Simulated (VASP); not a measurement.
Input for VASP

INCAR:
```
SYSTEM = TiB2
PREC = Accurate
ENCUT = 520
EDIFF = 1E-6
NELM = 100
ALGO = Normal
LREAL = .FALSE.
LASPH = .TRUE.
ISMEAR = 1
SIGMA = 0.1
GGA = PE
LMAXMIX = 4
LWAVE = .FALSE.
LCHARG = .FALSE.
ISIF = 2
IBRION = 2
NSW = 40
EDIFFG = 0.01
```

**KPOINTS**
```
Automatic mesh
0
Gamma
9 9 7
0 0 0
```

File POSCAR:
```
TiB2
1
    1.5453000000    -2.6765380000     0.0000000000
    1.5453000000     2.6765380000     0.0000000000
    0.0000000000     0.0000000000     3.2946000000
Ti B
1 2
Direct
  0.0294869881   0.0481678362   0.0000000000
  0.3333330000   0.6666670000   0.5000000000
  0.6666670000   0.3333330000   0.5000000000
```

POTCAR, in this order: Ti_sv B (PBE.64 set). Program: vasp_std.

Q: What happens when VASP runs on this input?

A: There is a fault: EDIFFG is positive, so the stop tests the energy change and not the forces. The run ends without an error. Against the sound run, the energy per atom (σ→0) is nearly the same; the pressure is nearly the same; the largest force goes up by 0.106 eV/Å.

standard output:
```
 POSCAR found type information on POSCAR TiB
 POSCAR found :  2 types and       3 ions
 Reading from existing POTCAR
 Reading from existing POTCAR
 LDA part: xc-table for (Slater+PW92), standard interpolation
 POSCAR, INCAR and KPOINTS ok, starting setup
 WAVECAR not read
 entering main loop
       N       E                     dE             d eps       ncg     rms          rms(c)
DAV:   1     0.120278243904E+03    0.12028E+03   -0.88128E+03  4264   0.156E+03
DAV:   2    -0.187190030633E+02   -0.13900E+03   -0.13525E+03  4335   0.391E+02
DAV:   3    -0.289896945528E+02   -0.10271E+02   -0.10118E+02  6790   0.947E+01
DAV:   4    -0.293153216136E+02   -0.32563E+00   -0.32531E+00  5313   0.158E+01
DAV:   5    -0.293275748230E+02   -0.12253E-01   -0.12252E-01  6642   0.272E+00    0.155E+01
DAV:   6    -0.242496974359E+02    0.50779E+01   -0.27908E+01  5750   0.583E+01    0.377E+00
DAV:   7    -0.242662006630E+02   -0.16503E-01   -0.22217E+00  4936   0.172E+01    0.306E+00
DAV:   8    -0.242718446873E+02   -0.56440E-02   -0.22395E-01  6089   0.464E+00    0.882E-01
DAV:   9    -0.242608267718E+02    0.11018E-01   -0.98964E-02  5844   0.414E+00    0.286E-01
DAV:  10    -0.242600113096E+02    0.81546E-03   -0.53781E-03  5256   0.969E-01    0.607E-02
DAV:  11    -0.242600673922E+02   -0.56083E-04   -0.69281E-04  6438   0.318E-01    0.616E-02
DAV:  12    -0.242600282792E+02    0.39113E-04   -0.26708E-04  6056   0.213E-01    0.113E-02
DAV:  13    -0.242600262923E+02    0.19869E-05   -0.13979E-05  5388   0.489E-02    0.160E-03
DAV:  14    -0.242600262935E+02   -0.11578E-08   -0.30193E-07  2402   0.654E-03
   1 F= -.24260026E+02 E0= -.24260065E+02  d E =-.242600E+02
 curvature:   0.00 expect dE= 0.000E+00 dE for cont linesearch  0.000E+00
 trial: gam= 0.00000 g(F)=  0.174E+00 g(S)=  0.000E+00 ort = 0.000E+00 (trialstep = 0.100E+01)
 search vector abs. value=  0.174E+00
 bond charge predicted
       N       E                     dE             d eps       ncg     rms          rms(c)
DAV:   1    -0.241755426765E+02    0.84484E-01   -0.19633E+01  5386   0.116E+02    0.907E-01
DAV:   2    -0.243580855536E+02   -0.18254E+00   -0.19638E+00  4274   0.159E+01    0.394E-01
DAV:   3    -0.243600015889E+02   -0.19160E-02   -0.35903E-02  5630   0.182E+00    0.219E-01
DAV:   4    -0.243595607507E+02    0.44084E-03   -0.21322E-03  4584   0.432E-01    0.532E-02
DAV:   5    -0.243595659196E+02   -0.51690E-05   -0.12387E-04  5403   0.122E-01    0.175E-02
DAV:   6    -0.243595656596E+02    0.26002E-06   -0.64786E-06  4897   0.308E-02
   2 F= -.24359566E+02 E0= -.24359817E+02  d E =-.995394E-01
 trial-energy change:   -0.099539  1 .order   -0.099009   -0.174472   -0.023546
 step:   1.1523(harm=  1.1560)  dis= 0.04251  next Energy=   -24.361361 (dE=-0.101E+00)
 bond charge predicted
       N       E                     dE             d eps       ncg     rms          rms(c)
DAV:   1    -0.243573440503E+02    0.22219E-02   -0.45273E-01  5364   0.184E+01    0.124E-01
DAV:   2    -0.243613484898E+02   -0.40044E-02   -0.43556E-02  4289   0.230E+00    0.468E-02
DAV:   3    -0.243613842339E+02   -0.35744E-04   -0.72341E-04  5672   0.258E-01    0.272E-02
DAV:   4    -0.243613752077E+02    0.90262E-05   -0.44906E-05  4594   0.626E-02    0.438E-03
DAV:   5    -0.243613753784E+02   -0.17066E-06   -0.19332E-06  4488   0.166E-02
   3 F= -.24361375E+02 E0= -.24361626E+02  d E =-.101349E+00
 curvature:  -0.58 expect dE=-0.636E-03 dE for cont linesearch -0.185E-06
 trial: gam= 0.00496 g(F)=  0.110E-02 g(S)=  0.000E+00 ort = 0.236E-03 (trialstep = 0.103E+01)
 search vector abs. value=  0.111E-02
 reached required accuracy - stopping structural energy minimisation
```

OUTCAR:
```
------------------------ aborting loop because EDIFF is reached ----------------------------------------
  FORCE on cell =-STRESS in cart. coord.  units (eV):
  Direction    XX          YY          ZZ          XY          YZ          ZX
  --------------------------------------------------------------------------------------
  Total       -2.3230602     -2.3413641     -2.1695173      0.0097256      0.0000000      0.0000000
  in kB     -136.5690006   -137.6450610   -127.5424623      0.5717539      0.0000000      0.0000000
  external PRESSURE =    -133.9188413 kB  Pullay stress =       0.0000000 kB
  volume of cell :       27.25
      direct lattice vectors                 reciprocal lattice vectors
     1.545300000 -2.676538000  0.000000000     0.323561768 -0.186808482  0.000000000
     1.545300000  2.676538000  0.000000000     0.323561768  0.186808482  0.000000000
     0.000000000  0.000000000  3.294600000     0.000000000  0.000000000  0.303526984
 POSITION                                       TOTAL-FORCE (eV/Angst)
 -----------------------------------------------------------------------------------
      0.04044      0.01683      0.00000        -0.008047     -0.002925      0.000000
      1.58781      0.91156      1.64730        -0.071095     -0.074159      0.000000
      1.58235     -0.87839      1.64730         0.079143      0.077084      0.000000
 -----------------------------------------------------------------------------------
    total drift:                               -0.000543     -0.000166     -0.000000
  FREE ENERGIE OF THE ION-ELECTRON SYSTEM (eV)
  ---------------------------------------------------
  free  energy   TOTEN  =       -24.3613753784 eV

  energy  without entropy=      -24.3621260555  energy(sigma->0) =      -24.36162560

 reached required accuracy - stopping structural energy minimisation
```
(Selected blocks of OUTCAR.)

To mend it, set EDIFFG = -0.01.

The mended run (PBE GGA, plane waves, VASP's PBE PAW potentials (set 64)) converges, and its OSZICAR ends with
```
   7 F= -.24361793E+02 E0= -.24362041E+02  d E =-.473480E-04
```

The compound is TiB2 in the AlB2 type structure. In the starting cell atoms are displaced from their ideal sites.
